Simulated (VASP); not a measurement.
**YGe2Au2 (a cell with a defect): single point with PBE**

The system is YGe2Au2 (a cell with a defect).

```xyz
5
Lattice="2.1939 3.7502 -0.0049 -2.2613 3.7891 0.0378 -0.0707 0.0315 7.4476" Properties=species:S:1:pos:R:3 pbc="T T T"
Ge   -0.1022    2.5227    6.1055
Ge   -0.0915    5.0399    2.4370
Au   -0.0594    2.5118    1.8773
Au   -0.1703    5.0755    5.6812
Y     2.0813    3.8097    4.0140
```

The cell was built by a generator and needn't be a form met in nature.

| Property | Result |
| --- | --- |
| Program | VASP 6.6.1 |
| Task | single point |
| Functional | PBE |
| Potentials or basis | VASP PAW PBE potentials, release 64 (Ge_d, Au, Y_sv) |
| Cutoff | 520 eV |
| k mesh | 4 × 4 × 2 |
| Occupations | gaussian, width 0.1 eV |
| Spin | no spin polarisation |
| Dipole correction | no |
| Further INCAR settings | ALGO = Fast; EDIFF = 1e-06; NBANDS = 38 |

| Property | Result |
| --- | --- |
| Pressure | -1.9 GPa |
| Largest force | 0.842 eV/Å |
| Band gap on the k mesh | none (metal or under the smearing width) |

Forces on the atoms (eV/Å):
```
Ge  -0.124  0.064  0.486
Ge  -0.123  0.067 -0.830
Au   0.014 -0.013  0.065
Au   0.168 -0.080  0.313
Y    0.065 -0.037 -0.033
```

Stress tensor (GPa, compression positive):
```
-1.28 -0.30  0.22
-0.30 -1.20 -0.10
 0.22 -0.10 -3.21
```

Levels at points of the mesh, in eV from the Fermi level:
| k point | band 28 | band 29 | band 30 | band 31 | band 32 | band 33 | band 34 | band 35 |
| --- | --- | --- | --- | --- | --- | --- | --- | --- |
| (0.00, 0.00, 0.00) | 0.02 | 0.23 | 0.94 | 1.43 | 1.63 | 1.93 | 2.31 | 2.55 |
| (0.50, 0.00, 0.00) | -3.30 | -1.17 | -0.86 | -0.53 | -0.29 | 1.88 | 2.61 | 2.94 |
| (0.00, 0.50, 0.00) | -3.33 | -1.12 | -0.73 | -0.36 | -0.28 | 1.84 | 2.67 | 2.98 |
| (0.50, 0.50, 0.00) | -3.26 | -1.17 | -0.93 | -0.62 | -0.30 | 1.84 | 2.58 | 2.99 |
| (0.00, 0.00, 0.50) | -0.95 | 0.19 | 0.36 | 1.38 | 1.56 | 1.94 | 2.06 | 2.51 |
| (0.50, 0.00, 0.50) | -3.62 | -1.15 | -0.22 | -0.13 | 0.04 | 1.72 | 2.79 | 3.08 |
| (0.00, 0.50, 0.50) | -3.65 | -1.02 | -0.13 | -0.02 | 0.04 | 1.56 | 2.89 | 3.00 |
| (0.50, 0.50, 0.50) | -3.59 | -1.23 | -0.24 | -0.22 | 0.00 | 1.76 | 2.83 | 3.02 |

It took 3.5 min on 1 thread of Intel(R) Xeon(R) 6975P-C (Granite Rapids) (shared host), peak memory 0.31 GiB.

Caveat: the k mesh is coarse (spacing up to 0.42 Å⁻¹), so the values aren't converged. Spin-orbit coupling is left out, which matters for the levels of Au.
